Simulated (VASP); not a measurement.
These are r2SCAN meta-GGA, VASP's PBE PAW potentials (set 64) (plane waves; VASP) values and carry that method's errors.

A VASP calculation is set up with these files.

**INCAR**
```
SYSTEM = Te
PREC = Accurate
ENCUT = 400
EDIFF = 1E-7
NELM = 100
ALGO = Normal
LREAL = .FALSE.
LASPH = .TRUE.
ISMEAR = 0
SIGMA = 0.05
METAGGA = R2SCAN
LMIXTAU = .TRUE.
LMAXMIX = 4
LWAVE = .FALSE.
LCHARG = .FALSE.
IBRION = 6
NFREE = 2
POTIM = 0.015
NSW = 1
ISIF = 2
LPHON_DISPERSION = .TRUE.
```

**QPOINTS**
```
k-points along high-symmetry lines
8
Line-mode
Cartesian
  0.000000   0.000000   0.000000 ! GAMMA
  0.108439  -0.062607   0.000000 ! M

  0.108439  -0.062607   0.000000 ! M
  0.144585  -0.000000   0.000000 ! K

  0.144585  -0.000000   0.000000 ! K
  0.000000   0.000000   0.000000 ! GAMMA

  0.000000   0.000000   0.000000 ! GAMMA
  0.000000   0.000000   0.084540 ! A

  0.000000   0.000000   0.084540 ! A
  0.108439  -0.062607   0.084540 ! L

  0.108439  -0.062607   0.084540 ! L
  0.144585  -0.000000   0.084540 ! H

  0.144585  -0.000000   0.084540 ! H
  0.000000   0.000000   0.084540 ! A

  0.108439  -0.062607   0.084540 ! L
  0.108439  -0.062607   0.000000 ! M

  0.144585  -0.000000   0.084540 ! H
  0.144585  -0.000000   0.000000 ! K
```

KPOINTS:
```
Automatic mesh
0
Gamma
2 2 2
0 0 0
```

**POSCAR**
```
Te
1
    4.6108949000    -7.9863035736     0.0000000000
    4.6108949000     7.9863035736     0.0000000000
    0.0000000000     0.0000000000    11.8287577848
Te
24
Direct
  0.0000000000   0.1272806854   0.3333335000
  0.0000000000   0.1272806854   0.8333335000
  0.0000000000   0.6272806854   0.3333335000
  0.0000000000   0.6272806854   0.8333335000
  0.5000000000   0.1272806854   0.3333335000
  0.5000000000   0.1272806854   0.8333335000
  0.5000000000   0.6272806854   0.3333335000
  0.5000000000   0.6272806854   0.8333335000
  0.3727193146   0.3727193146   0.0000000000
  0.3727193146   0.3727193146   0.5000000000
  0.3727193146   0.8727193146   0.0000000000
  0.3727193146   0.8727193146   0.5000000000
  0.8727193146   0.3727193146   0.0000000000
  0.8727193146   0.3727193146   0.5000000000
  0.8727193146   0.8727193146   0.0000000000
  0.8727193146   0.8727193146   0.5000000000
  0.1272806854   0.0000000000   0.1666665000
  0.1272806854   0.0000000000   0.6666665000
  0.1272806854   0.5000000000   0.1666665000
  0.1272806854   0.5000000000   0.6666665000
  0.6272806854   0.0000000000   0.1666665000
  0.6272806854   0.0000000000   0.6666665000
  0.6272806854   0.5000000000   0.1666665000
  0.6272806854   0.5000000000   0.6666665000
```

POTCAR, in this order: Te (PBE.64 set). Program: vasp_std.

### Question
What will the output report for the number of irreducible k-points (NKPTS), largest plane-wave count, number of space-group operations, FFT grid (NGX, NGY, NGZ)?

### Answer

```
Property                                      Result
--------------------------------------  ------------
number of irreducible k-points (NKPTS)             4
largest plane-wave count                       15867
number of space-group operations                   6
FFT grid (NGX, NGY, NGZ)                60 × 60 × 80
```

The cell is a supercell, built from Te (trig).
